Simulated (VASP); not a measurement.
All values below come from PBE GGA, VASP's PBE PAW potentials (set 64) (plane waves; VASP 6.6.1).

VASP input:

INCAR:
```
SYSTEM  =  Sn26Se28
PREC  =  Normal; ENCUT  =  400; LREAL  =  Auto
LASPH  =  .True.; ISYM  =  0
EDIFF  =  1E-5; NELM  =  100; NELMIN  =  4
ALGO  =  Fast; LMAXMIX  =  4
ISMEAR  =  0; SIGMA  =  0.05
GGA  =  PE
IBRION  =  2; NSW  =  60; ISIF  =  2
EDIFFG  =  -0.03
LWAVE  =  .False.; LCHARG  =  .False.
```

### KPOINTS
```
Automatic mesh
0
Gamma
1 1 1
0 0 0
```

**POSCAR**
```
Sn26Se28
1
    0.0000000000     9.0755871008     9.0755871008
    9.0755871008     0.0000000000     9.0755871008
    9.0755871008     9.0755871008     0.0000000000
Sn Se
26 28
Direct
  0.0000000000   0.0000000000   0.0000000000
  0.0000000000   0.0000000000   0.3333330000
  0.0000000000   0.0000000000   0.6666670000
  0.0000000000   0.3333330000   0.0000000000
  0.0000000000   0.3333330000   0.3333330000
  0.0000000000   0.3333330000   0.6666670000
  0.0000000000   0.6666670000   0.0000000000
  0.0000000000   0.6666670000   0.3333330000
  0.0000000000   0.6666670000   0.6666670000
  0.3333330000   0.0000000000   0.0000000000
  0.3333330000   0.0000000000   0.3333330000
  0.3333330000   0.0000000000   0.6666670000
  0.3333330000   0.3333330000   0.0000000000
  0.3333330000   0.3333330000   0.3333330000
  0.3333330000   0.6666670000   0.0000000000
  0.3333330000   0.6666670000   0.3333330000
  0.3333330000   0.6666670000   0.6666670000
  0.6666670000   0.0000000000   0.0000000000
  0.6666670000   0.0000000000   0.3333330000
  0.6666670000   0.0000000000   0.6666670000
  0.6666670000   0.3333330000   0.0000000000
  0.6666670000   0.3333330000   0.3333330000
  0.6666670000   0.3333330000   0.6666670000
  0.6666670000   0.6666670000   0.0000000000
  0.6666670000   0.6666670000   0.3333330000
  0.6666670000   0.6666670000   0.6666670000
  0.1666670000   0.1666670000   0.1666670000
  0.1666670000   0.1666670000   0.5000000000
  0.1619720000   0.1686280000   0.8360920000
  0.1666670000   0.5000000000   0.1666670000
  0.1699440000   0.4964000000   0.5006670000
  0.1670810000   0.4992650000   0.8364220000
  0.1666670000   0.8333330000   0.1666670000
  0.1666670000   0.8333330000   0.5000000000
  0.1666670000   0.8333330000   0.8333330000
  0.5000000000   0.1666670000   0.1666670000
  0.5004990000   0.1689360000   0.4940680000
  0.5012540000   0.1684470000   0.8349730000
  0.5000000000   0.5000000000   0.1666670000
  0.4991400000   0.4984400000   0.5005470000
  0.3313740000   0.3321880000   0.6645090000
  0.5000000000   0.5000000000   0.8333330000
  0.5000000000   0.8333330000   0.1666670000
  0.5000000000   0.8333330000   0.5000000000
  0.5000000000   0.8333330000   0.8333330000
  0.8333330000   0.1666670000   0.1666670000
  0.8333330000   0.1666670000   0.5000000000
  0.8333330000   0.1666670000   0.8333330000
  0.8333330000   0.5000000000   0.1666670000
  0.8333330000   0.5000000000   0.5000000000
  0.8333330000   0.5000000000   0.8333330000
  0.8333330000   0.8333330000   0.1666670000
  0.8333330000   0.8333330000   0.5000000000
  0.8333330000   0.8333330000   0.8333330000
```

POTCAR, in this order: Sn Se (PBE.64 set). Program: vasp_gam.

What VASP printed:

OSZICAR:
```
...
  30 F= -.22513534E+03 E0= -.22513534E+03  d E =-.258153E-01
       N       E                     dE             d eps       ncg     rms          rms(c)
DAV:   1    -0.225124860575E+03    0.10474E-01   -0.21215E+00   352   0.271E+00    0.680E-01
RMM:   2    -0.225138420309E+03   -0.13560E-01   -0.15245E-01   329   0.753E-01    0.981E-02
RMM:   3    -0.225141192118E+03   -0.27718E-02   -0.28118E-02   379   0.309E-01    0.166E-01
RMM:   4    -0.225141130740E+03    0.61378E-04   -0.33030E-03   345   0.102E-01    0.787E-02
RMM:   5    -0.225141127864E+03    0.28759E-05   -0.98935E-04   337   0.535E-02    0.211E-02
RMM:   6    -0.225141137232E+03   -0.93676E-05   -0.27235E-04   373   0.222E-02    0.138E-02
RMM:   7    -0.225141139145E+03   -0.19135E-05   -0.56487E-05   260   0.108E-02
  31 F= -.22514114E+03 E0= -.22514114E+03  d E =-.316190E-01
       N       E                     dE             d eps       ncg     rms          rms(c)
DAV:   1    -0.225137501085E+03    0.36361E-02   -0.21100E+00   336   0.267E+00    0.676E-01
RMM:   2    -0.225150366926E+03   -0.12866E-01   -0.15211E-01   329   0.738E-01    0.103E-01
RMM:   3    -0.225153118393E+03   -0.27515E-02   -0.28134E-02   380   0.306E-01    0.161E-01
RMM:   4    -0.225153079634E+03    0.38759E-04   -0.33820E-03   346   0.101E-01    0.839E-02
RMM:   5    -0.225153076372E+03    0.32620E-05   -0.10848E-03   335   0.548E-02    0.219E-02
RMM:   6    -0.225153084125E+03   -0.77521E-05   -0.27413E-04   368   0.228E-02    0.167E-02
RMM:   7    -0.225153084904E+03   -0.77968E-06   -0.91562E-05   301   0.119E-02
  32 F= -.22515308E+03 E0= -.22515308E+03  d E =-.119458E-01
       N       E                     dE             d eps       ncg     rms          rms(c)
DAV:   1    -0.225152537018E+03    0.54711E-03   -0.20069E-01   352   0.823E-01    0.208E-01
RMM:   2    -0.225153782158E+03   -0.12451E-02   -0.14561E-02   330   0.228E-01    0.330E-02
RMM:   3    -0.225154054483E+03   -0.27233E-03   -0.27341E-03   383   0.946E-02    0.502E-02
RMM:   4    -0.225154053172E+03    0.13117E-05   -0.33001E-04   347   0.311E-02    0.261E-02
RMM:   5    -0.225154056493E+03   -0.33213E-05   -0.10604E-04   310   0.170E-02    0.721E-03
RMM:   6    -0.225154056585E+03   -0.91584E-07   -0.20368E-05   204   0.706E-03
  33 F= -.22515406E+03 E0= -.22515406E+03  d E =-.129174E-01
       N       E                     dE             d eps       ncg     rms          rms(c)
DAV:   1    -0.225152004411E+03    0.20521E-02   -0.80759E-01   336   0.162E+00    0.407E-01
RMM:   2    -0.225156748013E+03   -0.47436E-02   -0.57765E-02   332   0.443E-01    0.692E-02
RMM:   3    -0.225157857229E+03   -0.11092E-02   -0.11292E-02   382   0.185E-01    0.101E-01
RMM:   4    -0.225157840087E+03    0.17142E-04   -0.12208E-03   348   0.604E-02    0.593E-02
RMM:   5    -0.225157839474E+03    0.61310E-06   -0.48414E-04   333   0.347E-02    0.159E-02
RMM:   6    -0.225157835739E+03    0.37353E-05   -0.98581E-05   290   0.143E-02
  34 F= -.22515784E+03 E0= -.22515784E+03  d E =-.377915E-02
       N       E                     dE             d eps       ncg     rms          rms(c)
DAV:   1    -0.225157664534E+03    0.17494E-03   -0.36416E-02   368   0.343E-01    0.890E-02
RMM:   2    -0.225157900400E+03   -0.23587E-03   -0.28092E-03   334   0.965E-02    0.160E-02
RMM:   3    -0.225157957477E+03   -0.57078E-04   -0.55876E-04   384   0.402E-02    0.225E-02
RMM:   4    -0.225157957183E+03    0.29480E-06   -0.61054E-05   256   0.132E-02
  35 F= -.22515796E+03 E0= -.22515796E+03  d E =-.390060E-02
       N       E                     dE             d eps       ncg     rms          rms(c)
DAV:   1    -0.225156663712E+03    0.12938E-02   -0.43782E-01   336   0.116E+00    0.268E-01
RMM:   2    -0.225159148351E+03   -0.24846E-02   -0.28501E-02   331   0.301E-01    0.478E-02
RMM:   3    -0.225159695002E+03   -0.54665E-03   -0.51204E-03   369   0.126E-01    0.776E-02
RMM:   4    -0.225159697169E+03   -0.21667E-05   -0.63636E-04   362   0.415E-02    0.534E-02
RMM:   5    -0.225159688553E+03    0.86159E-05   -0.23960E-04   327   0.234E-02    0.116E-02
RMM:   6    -0.225159685600E+03    0.29531E-05   -0.36519E-05   226   0.941E-03
  36 F= -.22515969E+03 E0= -.22515969E+03  d E =-.172842E-02
       N       E                     dE             d eps       ncg     rms          rms(c)
DAV:   1    -0.225158129848E+03    0.15587E-02   -0.29193E-01   336   0.947E-01    0.221E-01
RMM:   2    -0.225159816094E+03   -0.16862E-02   -0.19278E-02   331   0.247E-01    0.394E-02
RMM:   3    -0.225160179789E+03   -0.36369E-03   -0.34046E-03   368   0.104E-01    0.613E-02
RMM:   4    -0.225160185877E+03   -0.60886E-05   -0.45996E-04   360   0.351E-02    0.412E-02
RMM:   5    -0.225160180369E+03    0.55078E-05   -0.13904E-04   304   0.183E-02    0.840E-03
RMM:   6    -0.225160180161E+03    0.20805E-06   -0.26236E-05   203   0.752E-03
  37 F= -.22516018E+03 E0= -.22516018E+03  d E =-.222298E-02
       N       E                     dE             d eps       ncg     rms          rms(c)
DAV:   1    -0.225159238278E+03    0.94209E-03   -0.38464E-01   336   0.104E+00    0.231E-01
RMM:   2    -0.225161378125E+03   -0.21398E-02   -0.24166E-02   330   0.268E-01    0.498E-02
RMM:   3    -0.225161874300E+03   -0.49617E-03   -0.46627E-03   374   0.111E-01    0.728E-02
RMM:   4    -0.225161875453E+03   -0.11537E-05   -0.53190E-04   354   0.363E-02    0.525E-02
RMM:   5    -0.225161866556E+03    0.88973E-05   -0.23819E-04   321   0.224E-02    0.119E-02
RMM:   6    -0.225161863342E+03    0.32145E-05   -0.30245E-05   214   0.887E-03
  38 F= -.22516186E+03 E0= -.22516186E+03  d E =-.168318E-02
       N       E                     dE             d eps       ncg     rms          rms(c)
DAV:   1    -0.225151739091E+03    0.10127E-01   -0.15855E+00   328   0.211E+00    0.478E-01
RMM:   2    -0.225160592209E+03   -0.88531E-02   -0.10004E-01   330   0.544E-01    0.101E-01
RMM:   3    -0.225162637160E+03   -0.20450E-02   -0.19225E-02   374   0.226E-01    0.149E-01
RMM:   4    -0.225162643387E+03   -0.62271E-05   -0.21972E-03   356   0.738E-02    0.107E-01
RMM:   5    -0.225162606798E+03    0.36589E-04   -0.99627E-04   332   0.457E-02    0.243E-02
RMM:   6    -0.225162594361E+03    0.12437E-04   -0.13702E-04   296   0.181E-02    0.185E-02
RMM:   7    -0.225162582911E+03    0.11450E-04   -0.71882E-05   277   0.960E-03    0.100E-02
RMM:   8    -0.225162582921E+03   -0.96497E-08   -0.14252E-05   197   0.506E-03
  39 F= -.22516258E+03 E0= -.22516258E+03  d E =-.240276E-02
       N       E                     dE             d eps       ncg     rms          rms(c)
DAV:   1    -0.225161605708E+03    0.97720E-03   -0.17317E-01   336   0.697E-01    0.153E-01
RMM:   2    -0.225162554823E+03   -0.94912E-03   -0.10783E-02   330   0.179E-01    0.327E-02
RMM:   3    -0.225162772626E+03   -0.21780E-03   -0.20481E-03   371   0.741E-02    0.464E-02
RMM:   4    -0.225162773409E+03   -0.78321E-06   -0.23456E-04   335   0.244E-02    0.341E-02
RMM:   5    -0.225162767340E+03    0.60695E-05   -0.99499E-05   279   0.145E-02
  40 F= -.22516277E+03 E0= -.22516277E+03  d E =-.258718E-02
       N       E                     dE             d eps       ncg     rms          rms(c)
DAV:   1    -0.225160232834E+03    0.25406E-02   -0.55445E-01   328   0.122E+00    0.277E-01
RMM:   2    -0.225163271807E+03   -0.30390E-02   -0.33867E-02   329   0.308E-01    0.582E-02
RMM:   3    -0.225163918392E+03   -0.64659E-03   -0.60878E-03   369   0.128E-01    0.824E-02
RMM:   4    -0.225163913546E+03    0.48458E-05   -0.69745E-04   360   0.420E-02    0.604E-02
RMM:   5    -0.225163899983E+03    0.13563E-04   -0.32186E-04   326   0.264E-02    0.156E-02
RMM:   6    -0.225163892705E+03    0.72775E-05   -0.45451E-05   228   0.104E-02
  41 F= -.22516389E+03 E0= -.22516389E+03  d E =-.112537E-02
```

**OUTCAR**
```
------------------------ aborting loop because EDIFF is reached ----------------------------------------
  FORCE on cell =-STRESS in cart. coord.  units (eV):
  Direction    XX          YY          ZZ          XY          YZ          ZX
  --------------------------------------------------------------------------------------
  Total       -0.6805563    -10.7840746    -10.6009911      0.2680156      1.2195178      0.2727483
  in kB       -0.7293240    -11.5568448    -11.3606418      0.2872212      1.3069065      0.2922930
  external PRESSURE =      -7.8822702 kB  Pullay stress =       0.0000000 kB
  volume of cell :     1495.04
      direct lattice vectors                 reciprocal lattice vectors
     0.000000000  9.075587101  9.075587101    -0.055092855  0.055092855  0.055092855
     9.075587101  0.000000000  9.075587101     0.055092855 -0.055092855  0.055092855
     9.075587101  9.075587101  0.000000000     0.055092855  0.055092855 -0.055092855
 POSITION                                       TOTAL-FORCE (eV/Angst)
 -----------------------------------------------------------------------------------
     18.12047     18.09229     18.06175        -0.000058      0.000192     -0.001237
     12.08497     12.03187     18.07973        -0.006196      0.000046      0.002944
     15.08961     15.05856     18.07805         0.000270      0.005614     -0.002788
      3.07684      9.01733     12.08225        -0.002815      0.000723     -0.000528
      6.01896     12.02401     12.03858        -0.004925      0.001729     -0.001823
      9.05215     15.01838     11.98840        -0.001006     -0.000796     -0.002230
      6.06481      9.03387     15.08348        -0.008968     -0.002971      0.002863
      9.04648     12.01602     15.06179         0.002659     -0.006983      0.001625
     12.14848     15.11029     15.06700        -0.005065     -0.002490      0.000260
     18.12841     12.06106     12.05015        -0.002609     -0.000951     -0.005325
      3.02455      5.98799      2.96347        -0.000282      0.002559      0.000206
     15.04973      9.01633     12.07747         0.004018     -0.001565      0.002208
     12.11141     11.96958      5.99254        -0.002246      0.000451      0.002829
      5.97272      6.02975      5.99030         0.004374      0.000002      0.000793
     15.08971     12.03190      9.00481        -0.001757      0.000557      0.000915
      9.04694      6.00322      9.03706        -0.001143     -0.014717     -0.004923
     12.10946      9.01514      8.94677         0.001129      0.003288      0.004432
      9.05744     14.91529      5.97054        -0.002311     -0.003650      0.000518
     12.07874      9.03503     15.08854         0.009905      0.004676     -0.001075
      5.99700     11.96789      5.98839        -0.000999      0.005282      0.009259
      3.01126      5.98777      8.99449         0.001193     -0.001257      0.006440
      6.00163      9.01853      8.94406        -0.007104      0.001793      0.004383
      9.04815     12.00981      8.98470        -0.000332     -0.000926      0.003870
     15.07759     15.06594     12.03960         0.002284      0.001686     -0.000033
      9.05842      8.99607     11.89028         0.000229     -0.002355     -0.014480
     12.09109     12.02585     12.03821        -0.002571     -0.004146      0.001916
      3.04610      3.10240      3.09763         0.000769     -0.000552     -0.005935
      6.08155      6.12450      3.10129         0.005228      0.006475      0.001155
      9.11144      9.13857      3.32499         0.001167     -0.001887     -0.011556
      6.06787      3.12749      6.11836        -0.003109      0.006385      0.001288
      9.09958      6.35288      6.11141         0.016285     -0.018692     -0.002423
     12.33318      9.12957      6.10918        -0.004279     -0.004846     -0.004176
      9.09740      3.12122      9.17153        -0.000584     -0.003049      0.009347
     12.12115      6.11854      9.15425        -0.003976     -0.000336      0.002458
     15.14129      9.14087      9.17620         0.002462      0.000145     -0.002773
      3.00962      6.09144      6.12009         0.001238      0.001441      0.002518
      5.81969      9.13026      6.10855         0.007038     -0.001103     -0.000007
      9.09770     12.09248      6.12128        -0.001517      0.001008     -0.013444
      6.07703      6.12056      9.15101        -0.001329     -0.000023      0.005316
      9.10011      9.13867      9.06248        -0.000456     -0.002701      0.009710
      9.07040      8.82032      5.79325        -0.008860      0.000159     -0.011951
     12.11587     12.16743      9.14790         0.001014      0.011366      0.004301
      9.09867      6.10871     12.15780         0.005490     -0.008993     -0.003918
     12.08672      9.14976     12.14626         0.012015      0.005725      0.002553
     15.15253     12.17913     12.16852         0.004475      0.000646     -0.002102
      3.04339      9.14389      9.17783        -0.000469      0.001395     -0.000200
      6.07626     12.16526      9.14707        -0.000250      0.005606      0.000742
      9.10146     15.20602      9.11752        -0.000599     -0.002442      0.006259
      6.11214      9.14809     12.14175        -0.007704      0.003103     -0.002797
      9.10098     12.15020     12.17945         0.002705     -0.000968     -0.009597
     12.10991     15.20473     12.17543        -0.005345      0.004074      0.001939
      9.08260      9.23891     15.28548         0.003536      0.012039      0.007786
     12.11014     12.20337     15.19593         0.004022      0.002463      0.003173
     15.18289     15.16693     15.20224        -0.004644     -0.002229      0.001313
 -----------------------------------------------------------------------------------
    total drift:                               -0.022801     -0.016026     -0.007117
  FREE ENERGIE OF THE ION-ELECTRON SYSTEM (eV)
  ---------------------------------------------------
  free  energy   TOTEN  =      -225.1638927051 eV

  energy  without entropy=     -225.1638927051  energy(sigma->0) =     -225.16389271

 reached required accuracy - stopping structural energy minimisation
```
(Selected blocks of OUTCAR.)

File CONTCAR:
```
Sn26Se28
   1.00000000000000
     0.0000000000000000    9.0755871008000000    9.0755871008000000
     9.0755871008000000    0.0000000000000000    9.0755871008000000
     9.0755871008000000    9.0755871008000000    0.0000000000000000
  Sn              Se
    26    28
Direct
     0.9935203435575768    0.9966260494365866    0.9999909747237280
     0.9931382229125167    0.9989895193697412    0.3326015575868511
     0.9942608706583017    0.9976821831810470    0.6649775688939226
     0.9929238102054004    0.3383669534411763    0.0006573849695533
     0.9940751812715525    0.3324046949887465    0.3307986422445879
     0.9891718986864544    0.3317788574890064    0.6656387611614237
     0.9945659070820203    0.6674180984135000    0.0008374885621004
     0.9933975913537202    0.6661964826178595    0.3305966347366283
     0.9932586618391396    0.6669090673572492    0.6716794253871368
     0.3296093103540867    0.9981454105806598    0.9993467559690906
     0.3265299094111554    0.0000016279168267    0.3332606498475707
     0.3329851989490751    0.9977795832494988    0.6604853451342614
     0.3223317624342131    0.3379601710663424    0.9965446759659891
     0.3331645256884742    0.3268805987326008    0.3312274718470080
     0.3276375354315249    0.6645639964802557    0.9981061860928762
     0.3301906001826350    0.6655640884340620    0.3312789756379189
     0.3224283060781304    0.6633780770969496    0.6709114713230482
     0.6516595433369334    0.0062080982135560    0.9917926615517083
     0.6635844536980905    0.9989574983806548    0.3319465605723310
     0.6588708999328063    0.0009643741922412    0.6598190610790333
     0.6595164129189015    0.3315476422086638    0.0002506193669223
     0.6589632873001825    0.3265442646551440    0.3347499150797187
     0.6581591008446883    0.3318260004783453    0.6651505635863880
     0.6626546405654681    0.6639376573716239    0.9973970770330336
     0.6516349594193631    0.6585042227791836    0.3396037467053832
     0.6596252114500334    0.6668131874915683    0.6654520710463703
     0.1737586952219534    0.1675554449775227    0.1680814532491710
     0.1732253079867103    0.1684926903659763    0.5016069455815387
     0.1846775957159657    0.1816886943302148    0.8222621443389158
     0.1750840856022275    0.4990721968568959    0.1695202181041385
     0.1853715293459771    0.4880184382199645    0.5146255317069833
     0.1600764042051193    0.5130679998851447    0.8458717647906572
     0.1760409363823433    0.8345309116545556    0.1678726098347912
     0.1736332139128477    0.8350340076897472    0.5005429824116867
     0.1749631254057454    0.8361234043062159    0.8322301048484952
     0.5069596169983016    0.1673869828076600    0.1642296467322324
     0.5189264577907651    0.1541481751499341    0.4870980310095907
     0.5022300407437159    0.1722474452296767    0.8301886162534868
     0.5065535082858732    0.5017566784372156    0.1678451751249902
     0.5014026486850917    0.4971534069570694    0.5055484497961447
     0.3053892549741761    0.3329443721764420    0.6664843023386079
     0.5068246434210930    0.5011435214837434    0.8338523817944974
     0.5050822344936550    0.8345333632568203    0.1680100600574480
     0.5073665510622463    0.8309778244453273    0.5008058872385032
     0.5065851724356241    0.8342113610287359    0.8353811501500065
     0.8417266856410539    0.1695388191050714    0.1657988620475453
     0.8393989035883893    0.1684778528587643    0.5010391522760427
     0.8386278776571345    0.1659922472403124    0.8368585927369107
     0.8361825374486166    0.5016646274845020    0.1718061210238276
     0.8389907665043695    0.5030105624865984    0.4997876701065843
     0.8412817009472009    0.5002768471733884    0.8340620865112378
     0.8507324011007535    0.8335093658133287    0.1672631490597339
     0.8423241391168785    0.8320506882343039    0.5023132017041031
     0.8366558197637320    0.8384136647217918    0.8345234630675343
```

The supercell is sampled at Γ alone, which is coarse: total energies, pressure and levels can be off, energies of defects by several tenths of an eV.

The cell is a supercell with a defect, built from a database entry that may be metastable or hypothetical: Se_Sn. The run is not spin-polarised, so no state with unpaired spins was tried.
